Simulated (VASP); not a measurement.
## Al: free energy against electron temperature

Wanted: TS, pressure and Fermi level of Al against the smearing width, on one dense mesh.

Calculated with VASP 6.6.1; PBEsol; plane waves and PAW (Al), in the first sound run; inputs show where later runs differ.

**1. The structure**

The structure is cubic, space group Fm-3m (No. 225). Conventional cell: a = 4.050 Å, b = 4.050 Å, c = 4.050 Å, α = 90.00°, β = 90.00°, γ = 90.00°. Al has 12 Al at 2.86 Å nearest.

Structure file:

```xyz
1
Lattice="0.0000 2.0250 2.0250 2.0250 0.0000 2.0250 2.0250 2.0250 0.0000" Properties=species:S:1:pos:R:3 pbc="T T T"
Al    0.0000    0.0000    0.0000
```

**2. Relax the crystal, PBEsol**

The cell is relaxed and then held.

This step took 2 runs in a row; the last is shown.

Level: PBEsol; plane waves and PAW (Al).

Input file INCAR:

```
SYSTEM = Al
PREC = Accurate
ENCUT = 450
EDIFF = 1E-07
NELM = 120
ISMEAR = 1
SIGMA = 0.15
LREAL = .FALSE.
ALGO = Normal
GGA = PS
NBANDS = 7
LORBIT = 11
LWAVE = .FALSE.
LCHARG = .FALSE.
KPAR = 8
IBRION = 2
NSW = 40
ISIF = 3
EDIFFG = -0.005
POTIM = 0.4
```

Input file POSCAR:

```
Al
1.0
    0.0000000000      2.0080347440      2.0080347440
    2.0080347440      0.0000000000      2.0080347440
    2.0080347440      2.0080347440      0.0000000000
Al
1
Direct
    0.0000000000      0.0000000000      0.0000000000
```

Input file KPOINTS:

```
Automatic mesh
0
Gamma
18 18 18
0 0 0
```

PAW data sets: Al (PBE family, release 64).

Started as:

```bash
$ mpirun -np 8 vasp_std
```

Log:

```text
[banner, memory and clock lines left out]
running    8 mpi-ranks, on    1 nodes
[...]
|                                                                             |
|           W    W    AA    RRRRR   N    N  II  N    N   GGGG   !!!           |
|           W    W   A  A   R    R  NN   N  II  NN   N  G    G  !!!           |
|           W    W  A    A  R    R  N N  N  II  N N  N  G       !!!           |
|           W WW W  AAAAAA  RRRRR   N  N N  II  N  N N  G  GGG   !            |
|           WW  WW  A    A  R   R   N   NN  II  N   NN  G    G                |
|           W    W  A    A  R    R  N    N  II  N    N   GGGG   !!!           |
|                                                                             |
|     For optimal performance we recommend to set                             |
|       NCORE = 2 up to number-of-cores-per-socket                            |
|     NCORE specifies how many cores store one orbital (NPAR=cpu/NCORE).      |
|     This setting can greatly improve the performance of VASP for DFT.       |
[...]
|     You enforced a specific xc type in the INCAR file but a different       |
|     [... a line on the potential file left out ...]
|     I HOPE YOU KNOW WHAT YOU ARE DOING!                                     |
|                                                                             |

 LDA part: xc-table for (Slater+PW92), standard interpolation
 POSCAR, INCAR and KPOINTS ok, starting setup
[...]
entering main loop
       N       E                     dE             d eps       ncg     rms          rms(c)
DAV:   1    -0.274582104718E+01   -0.27458E+01   -0.81572E+02  2786   0.203E+02
DAV:   2    -0.411025867299E+01   -0.13644E+01   -0.13355E+01  3689   0.206E+01
DAV:   3    -0.411827330103E+01   -0.80146E-02   -0.79763E-02  3766   0.173E+00
DAV:   4    -0.411828938007E+01   -0.16079E-04   -0.16079E-04  4039   0.644E-02
[...]
DAV:   9    -0.408949259170E+01    0.74055E-06   -0.35975E-07  3703   0.303E-03    0.800E-04
DAV:  10    -0.408949235721E+01    0.23449E-06   -0.38621E-09  3766   0.420E-04    0.464E-04
DAV:  11    -0.408949235385E+01    0.33564E-08   -0.91075E-11  1953   0.545E-05
   1 F= -.40894924E+01 E0= -.40891201E+01  d E =-.408949E+01
[...]
reached required accuracy - stopping structural energy minimisation
```

Elapsed: 1.8 s, on 8 MPI ranks of Intel Xeon 6975P-C (Granite Rapids), shared host; peak memory 0.93 GiB; 9.1 s of CPU time.

The logs omit lines about the potential files and the build; timing stands in the text.

From OUTCAR (step 2):

```text
  Total       -0.0004437     -0.0004437     -0.0004437      0.0000000     -0.0000000     -0.0000000
  in kB       -0.0438943     -0.0438943     -0.0438943      0.0000000     -0.0000000     -0.0000000
  external PRESSURE =      -0.0438943 kB  Pullay stress =       0.0000000 kB

 POSITION                                       TOTAL-FORCE (eV/Angst)
 -----------------------------------------------------------------------------------
      0.00000      0.00000      0.00000         0.000000      0.000000      0.000000
 -----------------------------------------------------------------------------------
    total drift:                                0.000000      0.000000     -0.000000

  FREE ENERGIE OF THE ION-ELECTRON SYSTEM (eV)
  ---------------------------------------------------
  free  energy   TOTEN  =        -4.0894923539 eV

  energy  without entropy=       -4.0883755023  energy(sigma->0) =       -4.08912007

 reached required accuracy - stopping structural energy minimisation

[... 3 further parts left out ...]
[key lines of the parts left out:]
E-fermi :   8.1375
```

Numbers from this step:

* energy(sigma→0) of the program: -4.0891 eV
* stress, compression positive: xx, yy, zz 0.00, 0.00, 0.00 GPa
* volume: 16.194 Å³
* ionic steps: 1

**3. Tetrahedra, PBEsol**

Tetrahedra give the density of states at the Fermi level without smearing.

Level: PBEsol; plane waves and PAW (Al).

Input file INCAR:

```
SYSTEM = Al
PREC = Accurate
ENCUT = 450
EDIFF = 1E-08
NELM = 100
ISMEAR = -5
SIGMA = 0.15
LREAL = .FALSE.
ALGO = Normal
GGA = PS
NBANDS = 9
LORBIT = 11
LWAVE = .FALSE.
LCHARG = .FALSE.
KPAR = 2
ISIF = 2
NEDOS = 3001
```

POSCAR is that of step 2.

Input file KPOINTS:

```
Automatic mesh
0
Gamma
32 32 32
0 0 0
```

Started as:

```bash
$ mpirun -np 2 vasp_std
```

Log:

```text
[banner, memory and clock lines left out]
running    2 mpi-ranks, on    1 nodes
[...]
[... a notice as in an earlier step ...]

 LDA part: xc-table for (Slater+PW92), standard interpolation
 POSCAR, INCAR and KPOINTS ok, starting setup
[...]
entering main loop
       N       E                     dE             d eps       ncg     rms          rms(c)
DAV:   1    -0.223115008340E+01   -0.22312E+01   -0.79259E+02 16323   0.158E+02
DAV:   2    -0.409851473857E+01   -0.18674E+01   -0.18368E+01 22775   0.248E+01
DAV:   3    -0.412106500272E+01   -0.22550E-01   -0.22544E-01 19981   0.203E+00
DAV:   4    -0.412113744857E+01   -0.72446E-04   -0.72671E-04 21978   0.120E-01
[...]
DAV:   9    -0.409233530213E+01    0.19460E-06   -0.43029E-07 20248   0.277E-03    0.121E-03
DAV:  10    -0.409233503274E+01    0.26939E-06   -0.44357E-09 20971   0.365E-04    0.710E-04
DAV:  11    -0.409233503842E+01   -0.56728E-08   -0.46649E-11 12657   0.376E-05
   1 F= -.40923350E+01 E0= -.40923350E+01  d E =0.000000E+00
|                                                                             |
|           W    W    AA    RRRRR   N    N  II  N    N   GGGG   !!!           |
|           W    W   A  A   R    R  NN   N  II  NN   N  G    G  !!!           |
|           W    W  A    A  R    R  N N  N  II  N N  N  G       !!!           |
|           W WW W  AAAAAA  RRRRR   N  N N  II  N  N N  G  GGG   !            |
|           WW  WW  A    A  R   R   N   NN  II  N   NN  G    G                |
|           W    W  A    A  R    R  N    N  II  N    N   GGGG   !!!           |
|                                                                             |
|     Tetrahedron method does not include variations of the Fermi             |
|     occupations, so forces and stress will be inaccurate. We suggest        |
|     using a different smearing scheme ISMEAR = 1 or 2 for metals in         |
|     relaxations.                                                            |
|                                                                             |
```

It took 21 s on 2 MPI ranks; peak memory 0.39 GiB; 34 s of CPU time.

OUTCAR, selected parts (step 3):

```text
  Total       -0.0135896     -0.0135896     -0.0135896     -0.0000000     -0.0000000     -0.0000000
  in kB       -1.3445415     -1.3445415     -1.3445415     -0.0000000     -0.0000000     -0.0000000
  external PRESSURE =      -1.3445415 kB  Pullay stress =       0.0000000 kB

 POSITION                                       TOTAL-FORCE (eV/Angst)
 -----------------------------------------------------------------------------------
      0.00000      0.00000      0.00000         0.000000      0.000000     -0.000000
 -----------------------------------------------------------------------------------
    total drift:                                0.000000      0.000000     -0.000000

  FREE ENERGIE OF THE ION-ELECTRON SYSTEM (eV)
  ---------------------------------------------------
  free  energy   TOTEN  =        -4.0923350384 eV

  energy  without entropy=       -4.0923350384  energy(sigma->0) =       -4.09233504

[... 1 part as in an earlier step ...]

[... 2 further parts left out ...]
[key lines of the parts left out:]
E-fermi :   8.1644
```

Read from the output:

- energy(sigma→0) of the program: -4.0923 eV

The run ends at a pressure of -0.13 GPa.

**4. Electron temperature, PBEsol**

One member in full: SIGMA = 0.2 eV.

Level: PBEsol; plane waves and PAW (Al).

Changes to INCAR since step 3:

```diff
@@ -5,4 +5,4 @@
 NELM = 100
-ISMEAR = -5
-SIGMA = 0.15
+ISMEAR = -1
+SIGMA = 0.2
 LREAL = .FALSE.
@@ -16,2 +16 @@
 ISIF = 2
-NEDOS = 3001
```

POSCAR is that of step 3.

KPOINTS is that of step 3.

Started as:

```bash
$ mpirun -np 2 vasp_std
```

Log:

```text
[... set-up lines as in an earlier step ...]
 entering main loop
       N       E                     dE             d eps       ncg     rms          rms(c)
DAV:   1    -0.225609898258E+01   -0.22561E+01   -0.79259E+02 16323   0.158E+02
DAV:   2    -0.412460389166E+01   -0.18685E+01   -0.18095E+01 22775   0.247E+01
DAV:   3    -0.414712215512E+01   -0.22518E-01   -0.22443E-01 19981   0.203E+00
DAV:   4    -0.414719489126E+01   -0.72736E-04   -0.72732E-04 21978   0.120E-01
[...]
DAV:   9    -0.411845643767E+01    0.74162E-06   -0.42259E-07 20273   0.275E-03    0.120E-03
DAV:  10    -0.411845615886E+01    0.27881E-06   -0.43889E-09 20935   0.363E-04    0.707E-04
DAV:  11    -0.411845616818E+01   -0.93158E-08   -0.46421E-11 12672   0.375E-05
   1 F= -.41184562E+01 E0= -.40923416E+01  d E =-.522291E-01
```

It took 19 s on 2 MPI ranks; peak memory 0.37 GiB; 31 s of CPU time.

OUTCAR, selected parts (step 4):

```text
  LATTYP: Found a face centered cubic cell.
 ALAT       =     4.0160694880

 Subroutine GETGRP returns: Found 48 space group operations
 (whereof 48 operations were pure point group operations)

The static configuration has the point symmetry O_h .

 Found    897 irreducible k-points:

   dimension x,y,z NGX =    20 NGY =   20 NGZ =   20
   dimension x,y,z NGXF=    40 NGYF=   40 NGZF=   40

   ENCUT  =  450.0 eV  33.07 Ry    5.75 a.u.   4.91  4.91  4.91*2*pi/ulx,y,z

   NELECT =       3.0000    total number of electrons

 E-fermi :   8.1444

 k-point     1 :       0.0000    0.0000    0.0000
  band No.  band energies     occupation
      1      -3.1134      2.00000
      2      20.8457      0.00000
      3      20.8457      0.00000
      4      20.8457      0.00000
      5      22.4795      0.00000
      6      22.4795      0.00000
    ...

 k-point     2 :       0.0312    0.0000    0.0000
  band No.  band energies     occupation
      1      -3.0865      2.00000
      2      20.2224      0.00000
      3      20.7374      0.00000
      4      20.7374      0.00000
      5      22.6302      0.00000
      6      22.6302      0.00000
    ...

  Total        0.0167178      0.0167178      0.0167178      0.0000000      0.0000000      0.0000000
  in kB        1.6540417      1.6540417      1.6540417      0.0000000      0.0000000      0.0000000
  external PRESSURE =       1.6540417 kB  Pullay stress =       0.0000000 kB

  FREE ENERGIE OF THE ION-ELECTRON SYSTEM (eV)
  ---------------------------------------------------
  free  energy   TOTEN  =        -4.1184561682 eV

  energy  without entropy=       -4.0662270738  energy(sigma->0) =       -4.09234162

 total charge
# of ion       s       p       d       tot
------------------------------------------
    1        0.428   0.346   0.000   0.775

[... 3 parts as in an earlier step ...]

[... 7 further parts left out ...]
```

Numbers from this step:

| Property | Result |
| --- | --- |
| energy(sigma→0) of the program | -4.0923 eV |
| stress, compression positive | xx, yy, zz 0.17, 0.17, 0.17 GPa |

The run ends at a pressure of 0.17 GPa.

**5. The whole series**

The other members went through these steps as far as the tables show, on the same mesh; 7 runs are not shown. The session took 0.098 core hours (wall time by ranks) on a shared machine.

```
width kT (eV)  temperature (K)  free energy less that of the narrowest width (meV/atom)  TS (meV/atom)  pressure (GPa)  shift of the Fermi level (eV)
        0.025              290                                                    0.000          0.768          -0.027                          0.000
        0.050              580                                                   -1.189          3.213          -0.019                          0.003
        0.075              870                                                   -3.210          7.302          -0.005                          0.005
        0.100             1160                                                   -6.054         13.016           0.016                          0.006
        0.150             1741                                                        ?              ?           0.077                          0.006
        0.200             2321                                                  -25.618         52.229           0.165                          0.005
        0.300             3481                                                  -58.283        117.636           0.411                         -0.002
```

**6. The Sommerfeld expansion**

At low temperature TS = (π²/3) g (kT)², so TS, twice the difference of energy(sigma→0) and the free energy, over (π²/3)(kT)² is an effective density of states: 0.374, 0.391, 0.395, 0.396, 0.397, 0.397 states/eV/atom in the rows shown.

Fitting a parabola to the 6 known rows (σ: width in eV) gives g = − 0.6927 σ² + 0.2811 σ + 0.3735 in states/eV/atom; the residuals are 0.0043 states/eV/atom r.m.s.

At σ = 0.15 this predicts 0.400 states/eV/atom.

**7. Checking the prediction**

The calculation gives 0.396 states/eV/atom, so the prediction is 0.004 states/eV/atom too high.

The parabola in σ is an empirical guide, not the expansion itself. Tetrahedra give g = 0.389 states/eV/atom at the Fermi level, the limit that the series should reach at zero width.

**8. Results**

* density of states at the Fermi level, tetrahedra: 0.39 states/eV/atom
* Sommerfeld coefficient from it: 0.92 mJ per mole of atoms and K²
* pressure at the widest setting: 0.41 GPa
* error of the predicted g: 0.004 states/eV/atom

What this shows: Against the tetrahedron value, the effective density of states stands at -4 % at 0.025 eV, +0 % at 0.05 eV, +2 % at 0.1 eV, +2 % at 0.3 eV. The leading term holds within a tenth at the widest setting. The bare coefficient lacks the electron-phonon enhancement of measured heat capacities.

[Lines on the potential files, build, host, timing and source positions are cut from VASP's logs without a mark.]

[Logs are printed without paths, hosts, clocks, repeated set-up lines and the standing remarks that a program may print on its own settings, such as how far it seeks lower states.]

[Hosts, paths, dates, database ids (printed as entryN), source tags and the programs' standing remarks are cut or masked in the printed files.]

[In band tables of VASP the shares of atoms and orbitals are scaled to a sum of 1 inside the atoms' spheres.]
